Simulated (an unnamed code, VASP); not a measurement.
## PbO2 in two plane-wave programs

Aim: how closely do two programs agree when they are given the same cell, functional and k mesh? The cell is taken from a series of runs on this material, whose earlier steps may have relaxed, scaled, displaced or heated it; both programs get it as it stands.

Main program and level: unnamed code; plane waves, with VASP 6.6.1 beside it; PBE.

**1. Starting point**

The cell holds 3 atoms: 1 Pb and 2 O. Its edges and angles: a = 3.414 Å, b = 3.414 Å, c = 28.700 Å, α = 90.0°, β = 90.0°, γ = 120.0°. It derives from PbO2. Vacuum lies along c.

**2. VASP: zone-centre phonons, PBE**

Second derivatives magnify differences that forces hide, and they need a tight electronic threshold.

Lines of VASP's logs that name or quote its potential files are left out.

INCAR

```
SYSTEM = PbO2
PREC = Accurate
ENCUT = 600
EDIFF = 1E-08
NELM = 120
ISMEAR = 0
SIGMA = 0.01
LREAL = .FALSE.
ALGO = Normal
GGA = PE
NBANDS = 19
LORBIT = 11
LWAVE = .FALSE.
LCHARG = .FALSE.
ISIF = 2
IBRION = 8
LEPSILON = .TRUE.
LASPH = .TRUE.
GGA_COMPAT = .FALSE.
EFERMI = MIDGAP
NELMDL = -8
```

POSCAR

```
PbO2
1.0
    3.4140320487      0.0000000000      0.0000000000
   -1.7070160243      2.9566384835      0.0000000000
    0.0000000000      0.0000000000     28.7000000000
Pb O
1 2
Direct
    0.2222222222      0.4444444445      0.3484320557
    0.5555555555      0.1111111112      0.3854190896
    0.8888888889      0.7777777778      0.3114450219
```

KPOINTS

```
Automatic mesh
0
Gamma
9 9 1
0 0 0
```

PAW data sets: Pb_d and O (PBE family, release 64).

Started as:

```console
$ export OMP_NUM_THREADS=3
$ mpirun -np 1 vasp_std
```

Numbers of over 12 decimals in the logs are rounded to 6 here.

The program printed:

```text
[banner, memory and clock lines left out]
running    1 mpi-ranks, on    1 nodes
 distrk:  each k-point on    1 cores,    1 groups
 distr:  one band on    1 cores,    1 groups
 Offloading initialized ...    1 GPUs detected
 POSCAR found type information on POSCAR PbO
 POSCAR found :  2 types and       3 ions
 LDA part: xc-table for (Slater+PW92), standard interpolation
 POSCAR, INCAR and KPOINTS ok, starting setup
 FFT: planning ... GRIDC
 FFT: planning ... GRID_SOFT
 FFT: planning ... GRID
 WAVECAR not read
 entering main loop
       N       E                     dE             d eps       ncg     rms          rms(c)
DAV:   1     0.292642289402E+03    0.29264E+03   -0.11113E+04   472   0.116E+03
DAV:   2     0.261381360510E+02   -0.26650E+03   -0.25883E+03   632   0.292E+02
DAV:   3    -0.168803630480E+02   -0.43018E+02   -0.42865E+02   575   0.139E+02
DAV:   4    -0.183532755089E+02   -0.14729E+01   -0.14717E+01   595   0.372E+01
DAV:   5    -0.183816055754E+02   -0.28330E-01   -0.28323E-01   603   0.491E+00
DAV:   6    -0.183826918987E+02   -0.10863E-02   -0.10863E-02   659   0.100E+00
DAV:   7    -0.183827126525E+02   -0.20754E-04   -0.20754E-04   627   0.904E-02
DAV:   8    -0.183827132389E+02   -0.58636E-06   -0.58636E-06   676   0.142E-02    0.948E+00
DAV:   9    -0.157055665369E+02    0.26771E+01   -0.14160E+01   696   0.444E+01    0.347E+00
DAV:  10    -0.156626394956E+02    0.42927E-01   -0.65649E-01   468   0.862E+00    0.198E+00
DAV:  11    -0.156506681508E+02    0.11971E-01   -0.21926E-01   594   0.487E+00    0.645E-01
DAV:  12    -0.156426306761E+02    0.80375E-02   -0.35019E-02   714   0.237E+00    0.133E-01
DAV:  13    -0.156434953069E+02   -0.86463E-03   -0.46069E-03   523   0.456E-01    0.674E-02
DAV:  14    -0.156435283327E+02   -0.33026E-04   -0.10711E-04   572   0.912E-02    0.338E-02
[...]
DAV:  21    -0.156437600549E+02   -0.87849E-05   -0.42108E-07   558   0.387E-03    0.744E-04
DAV:  22    -0.156437620333E+02   -0.19784E-05   -0.46999E-08   539   0.233E-03    0.171E-04
DAV:  23    -0.156437628010E+02   -0.76776E-06   -0.82260E-09   518   0.541E-04    0.104E-04
DAV:  24    -0.156437633215E+02   -0.52047E-06   -0.33570E-09   479   0.391E-04    0.553E-05
DAV:  25    -0.156437636623E+02   -0.34079E-06   -0.38158E-09   451   0.255E-04    0.449E-05
DAV:  26    -0.156437636894E+02   -0.27061E-07   -0.48251E-10   518   0.201E-04    0.188E-05
DAV:  27    -0.156437637017E+02   -0.12325E-07   -0.63110E-11   445   0.104E-04    0.760E-06
DAV:  28    -0.156437637064E+02   -0.47421E-08   -0.16360E-11   450   0.467E-05
   1 F= -.15643764E+02 E0= -.15643764E+02  d E =0.000000E+00
 Linear response reoptimize wavefunctions to high precision
DAV:   1    -0.156437637095E+02   -0.30686E-08   -0.40788E-12   447   0.272E-05
DAV:   2    -0.156437637095E+02    0.00000E+00   -0.10684E-12   434   0.109E-05
 Linear response G [H, r] |phi>, progress :
  Direction:   1
       N       E                     dE             d eps       ncg     rms
RMM:   1    -0.963847335631E+02   -0.96385E+02    0.25933E+02   720   0.168E+02
RMM:   2    -0.943020124608E+02    0.20827E+01   -0.28637E+01   798   0.466E+01
RMM:   3    -0.948969717663E+02   -0.59496E+00   -0.31848E+00   847   0.178E+01
RMM:   4    -0.949795135891E+02   -0.82542E-01   -0.65492E-01   868   0.683E+00
RMM:   5    -0.949967817245E+02   -0.17268E-01   -0.20562E-01   895   0.297E+00
RMM:   6    -0.949971028545E+02   -0.32113E-03   -0.50393E-02   908   0.126E+00
RMM:   7    -0.949972990247E+02   -0.19617E-03   -0.39480E-03   884   0.351E-01
RMM:   8    -0.949973851951E+02   -0.86170E-04   -0.51716E-04   873   0.126E-01
RMM:   9    -0.949973944290E+02   -0.92339E-05   -0.19253E-04   898   0.661E-02
RMM:  10    -0.949973964875E+02   -0.20585E-05   -0.48647E-05   886   0.346E-02
RMM:  11    -0.949973970644E+02   -0.57693E-06   -0.16266E-05   907   0.192E-02
RMM:  12    -0.949973971015E+02   -0.37096E-07   -0.73986E-06   888   0.103E-02
RMM:  13    -0.949973971271E+02   -0.25531E-07   -0.81777E-07   870   0.415E-03
RMM:  14    -0.949973971299E+02   -0.28775E-08   -0.36230E-07   865   0.217E-03
RMM:  15    -0.949973971369E+02   -0.69436E-08   -0.12987E-06   830   0.141E-03
RMM:  16    -0.949973971296E+02    0.73152E-08    0.23740E-06   819   0.108E-03
RMM:  17    -0.949973971341E+02   -0.45461E-08   -0.13692E-06   826   0.951E-04
RMM:  18    -0.949973971318E+02    0.22855E-08   -0.72295E-07   836   0.844E-04
[...]
RMM:   5    -0.118468881833E+00    0.27247E-01   -0.31372E-01   826   0.293E+00    0.287E-01
RMM:   6    -0.109493654938E+00    0.89752E-02   -0.34361E-02   828   0.100E+00    0.106E-01
RMM:   7    -0.105173590644E+00    0.43201E-02   -0.71864E-03   831   0.487E-01    0.106E-01
RMM:   8    -0.104813722456E+00    0.35987E-03   -0.38288E-03   843   0.330E-01    0.324E-02
RMM:   9    -0.104525071593E+00    0.28865E-03   -0.13579E-03   873   0.206E-01    0.170E-02
RMM:  10    -0.104556125811E+00   -0.31054E-04   -0.29463E-04   859   0.865E-02    0.926E-03
RMM:  11    -0.104631997646E+00   -0.75872E-04   -0.22618E-04   849   0.641E-02    0.433E-03
RMM:  12    -0.104682839743E+00   -0.50842E-04   -0.59702E-05   889   0.345E-02    0.227E-03
RMM:  13    -0.104702062164E+00   -0.19222E-04   -0.34812E-05   871   0.223E-02    0.172E-03
[...]
RMM:  16    -0.316723157174E+00   -0.22935E-07   -0.12238E-09  1744   0.564E-05    0.912E-07
RMM:  17    -0.316723169252E+00   -0.12078E-07   -0.40318E-10  1744   0.449E-05    0.521E-07
RMM:  18    -0.316723182296E+00   -0.13044E-07   -0.50125E-10  1744   0.385E-05    0.799E-08
 first order change of Fermi-energy   0.93099E-04
 force on displaced ion       1 direction 1 :  -9.781   0.000   0.000
 Born effective charge ion    1 direction 1 :   4.849   0.000   0.000
 Linear response progress:
  Degree of freedom:   2/  4
       N       E                     dE             d eps       ncg     rms          rms(c)
RMM:   1    -0.380342831485E+00   -0.38034E+00    0.82535E-02   634   0.680E+00
RMM:   2    -0.379673950870E+00    0.66888E-03   -0.26370E-02   741   0.147E+00    0.127E-01
RMM:   3    -0.378202497057E+00    0.14715E-02   -0.29021E-03   843   0.472E-01    0.934E-02
RMM:   4    -0.376956653165E+00    0.12458E-02   -0.13759E-03   837   0.256E-01    0.617E-02
RMM:   5    -0.376625139463E+00    0.33151E-03   -0.18949E-04   845   0.122E-01    0.176E-02
RMM:   6    -0.376665769854E+00   -0.40630E-04   -0.55703E-05   855   0.533E-02    0.678E-03
RMM:   7    -0.376720396717E+00   -0.54627E-04   -0.14145E-05   846   0.256E-02    0.225E-03
RMM:   8    -0.376734548995E+00   -0.14152E-04   -0.91439E-06   863   0.158E-02    0.142E-03
RMM:   9    -0.376745683038E+00   -0.11134E-04   -0.59446E-06   894   0.104E-02    0.110E-03
RMM:  10    -0.376751905426E+00   -0.62224E-05   -0.22037E-06   839   0.716E-03    0.351E-04
RMM:  11    -0.376748344144E+00    0.35613E-05   -0.49512E-07   843   0.320E-03    0.209E-04
RMM:  12    -0.376746928430E+00    0.14157E-05   -0.36259E-07   873   0.224E-03    0.147E-04
RMM:  13    -0.376746867496E+00    0.60933E-07   -0.12998E-07   897   0.135E-03    0.915E-05
RMM:  14    -0.376748079238E+00   -0.12117E-05   -0.50900E-08   874   0.835E-04    0.487E-05
RMM:  15    -0.376748015197E+00    0.64041E-07   -0.21233E-08   901   0.526E-04    0.240E-05
RMM:  16    -0.376747683956E+00    0.33124E-06    0.17071E-09   891   0.367E-04    0.172E-05
RMM:  17    -0.376747839165E+00   -0.15521E-06   -0.42996E-09   858   0.179E-04    0.104E-05
RMM:  18    -0.376747891299E+00   -0.52133E-07   -0.34930E-09   877   0.155E-04    0.352E-06
RMM:  19    -0.376747869129E+00    0.22169E-07   -0.27406E-09   865   0.963E-05    0.157E-06
RMM:  20    -0.376747862099E+00    0.70298E-08   -0.34075E-09   856   0.815E-05    0.124E-06
 first order change of Fermi-energy  -0.54668E-03
 force on displaced ion       1 direction 3 :  -0.000  -0.000 -17.274
 Born effective charge ion    1 direction 3 :  -0.000  -0.000   0.644
 Linear response progress:
  Degree of freedom:   3/  4
       N       E                     dE             d eps       ncg     rms          rms(c)
RMM:   1    -0.363784246316E+00   -0.36378E+00    0.29171E-01  3624   0.400E+00
RMM:   2    -0.357527881865E+00    0.62564E-02   -0.10903E-02  2490   0.984E-01    0.143E-01
RMM:   3    -0.358779251708E+00   -0.12514E-02   -0.22154E-03  2637   0.396E-01    0.815E-02
RMM:   4    -0.360274538890E+00   -0.14953E-02   -0.55616E-04  2375   0.187E-01    0.146E-02
RMM:   5    -0.360079966722E+00    0.19457E-03   -0.82510E-05  2873   0.782E-02    0.675E-03
RMM:   6    -0.360060822172E+00    0.19145E-04   -0.20168E-05  2769   0.322E-02    0.128E-03
RMM:   7    -0.360081601663E+00   -0.20779E-04   -0.55628E-06  3121   0.152E-02    0.722E-04
RMM:   8    -0.360087609084E+00   -0.60074E-05   -0.12532E-06  2962   0.683E-03    0.164E-04
RMM:   9    -0.360087489602E+00    0.11948E-06   -0.33737E-07  3204   0.299E-03    0.865E-05
RMM:  10    -0.360087857386E+00   -0.36778E-06   -0.31597E-08  3125   0.976E-04    0.565E-05
RMM:  11    -0.360088115856E+00   -0.25847E-06   -0.12704E-08  3072   0.446E-04    0.186E-05
RMM:  12    -0.360088222088E+00   -0.10623E-06    0.43295E-09  3081   0.213E-04    0.592E-06
RMM:  13    -0.360088253210E+00   -0.31122E-07    0.79099E-09  3124   0.120E-04    0.240E-06
RMM:  14    -0.360088265480E+00   -0.12270E-07    0.50479E-09  3128   0.745E-05    0.916E-07
RMM:  15    -0.360088265518E+00   -0.38179E-10   -0.12896E-08  2846   0.470E-05    0.405E-07
 first order change of Fermi-energy  -0.16478E-03
 force on displaced ion       2 direction 1 :  -5.901  -0.001  -0.001
 Born effective charge ion    2 direction 1 :  -2.426   0.000  -0.000
 Linear response progress:
  Degree of freedom:   4/  4
       N       E                     dE             d eps       ncg     rms          rms(c)
RMM:   1    -0.397060321957E+00   -0.39706E+00    0.26217E-01   980   0.406E+00
RMM:   2    -0.392705752135E+00    0.43546E-02   -0.97048E-03   725   0.783E-01    0.163E-01
RMM:   3    -0.393315127410E+00   -0.60938E-03   -0.27000E-03   855   0.406E-01    0.740E-02
RMM:   4    -0.393781217090E+00   -0.46609E-03   -0.42456E-04   839   0.177E-01    0.642E-02
RMM:   5    -0.394078695125E+00   -0.29748E-03   -0.24506E-04   828   0.108E-01    0.188E-02
RMM:   6    -0.394248665205E+00   -0.16997E-03   -0.71434E-05   855   0.630E-02    0.663E-03
RMM:   7    -0.394141065617E+00    0.10760E-03   -0.15037E-05   776   0.280E-02    0.260E-03
RMM:   8    -0.394109266094E+00    0.31800E-04   -0.52311E-06   867   0.151E-02    0.135E-03
RMM:   9    -0.394104136384E+00    0.51297E-05   -0.16342E-06   820   0.700E-03    0.825E-04
RMM:  10    -0.394078483061E+00    0.25653E-04   -0.12731E-06   816   0.467E-03    0.559E-04
RMM:  11    -0.394072025670E+00    0.64574E-05   -0.47031E-07   859   0.283E-03    0.274E-04
RMM:  12    -0.394066707783E+00    0.53179E-05   -0.31103E-07   902   0.189E-03    0.155E-04
RMM:  13    -0.394064941873E+00    0.17659E-05   -0.15120E-07   894   0.133E-03    0.961E-05
RMM:  14    -0.394063146689E+00    0.17952E-05   -0.32594E-08   840   0.728E-04    0.725E-05
RMM:  15    -0.394062978100E+00    0.16859E-06   -0.87109E-09   916   0.422E-04    0.247E-05
RMM:  16    -0.394062931412E+00    0.46688E-07   -0.34216E-09   860   0.253E-04    0.228E-05
RMM:  17    -0.394062587267E+00    0.34414E-06    0.17057E-09   857   0.177E-04    0.133E-05
RMM:  18    -0.394062513907E+00    0.73360E-07    0.46284E-09   904   0.127E-04    0.656E-06
RMM:  19    -0.394062507069E+00    0.68379E-08   -0.17527E-08   877   0.858E-05    0.298E-06
 first order change of Fermi-energy  -0.12710E+01
 force on displaced ion       2 direction 3 :  -0.000   0.000  -9.150
 Born effective charge ion    2 direction 3 :  -0.000   0.000  -0.322
 Born effective charges drift removed
 Linear response finished
```

(Part 1 of 2 ends here.)

[Lines on the potential files, build, host, timing and source positions are cut from VASP's logs without a mark.]

[Logs are printed without paths, hosts, clocks, repeated set-up lines and the standing remarks that a program may print on its own settings, such as how far it seeks lower states.]

[Hosts, paths, dates, database ids (printed as entryN), source tags and the programs' standing remarks are cut or masked in the printed files.]

[VASP runs that did not converge can be left out without a line of their own.]
